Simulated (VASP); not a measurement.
Input of a VASP 6.6.1 run:

INCAR

```
SYSTEM = LaAs
  ALGO = Normal
  EDIFF = 1E-6
  ENCUT = 500
  GGA = PS
  GGA_COMPAT = .FALSE.
  ISIF = 2
  ISMEAR = 0
  LASPH = .TRUE.
  LCHARG = .FALSE.
  LMAXMIX = 6
  LREAL = .FALSE.
  LWAVE = .FALSE.
  NBANDS = 15
  NELM = 200
  PREC = Accurate
  SIGMA = 0.05
```

KPOINTS

```
k-points
0
G
  10 10 10
  0 0 0
```

File POSCAR:

```
LaAs
1.0
    0.0000000000      3.0624999861      3.0624999861
    3.0624999861      0.0000000000      3.0624999861
    3.0624999861      3.0624999861      0.0000000000
La As
1 1
Direct
    0.5000000000      0.5000000000      0.5000000000
    0.0000000000      0.0000000000      0.0000000000
```

Potentials or basis: VASP PAW PBE potentials, release 64 (La, As).

Command:

```bash
$ cat potpaw_PBE.64/La/POTCAR potpaw_PBE.64/As/POTCAR > POTCAR
$ mpirun -np 1 vasp_std > vasp.out
```

Problem. Predict the pressure.

Solution. -0.5 GPa.

Problem. What does it give for the band gap on the k mesh?

Solution. Zero (bands 8 and 9 overlap by 0.30 eV).

Caveat: semilocal functionals underestimate gaps, and a narrow one can read as zero; the PAW data sets were made with another functional, which shifts forces and pressure a little; spin-orbit coupling is left out, which moves the levels of the heavy elements.

The PBEsol single point behind this (2 atoms in its input) needed 54 s of wall time on one MPI rank of Intel Xeon 8481C. The host was shared with other jobs.
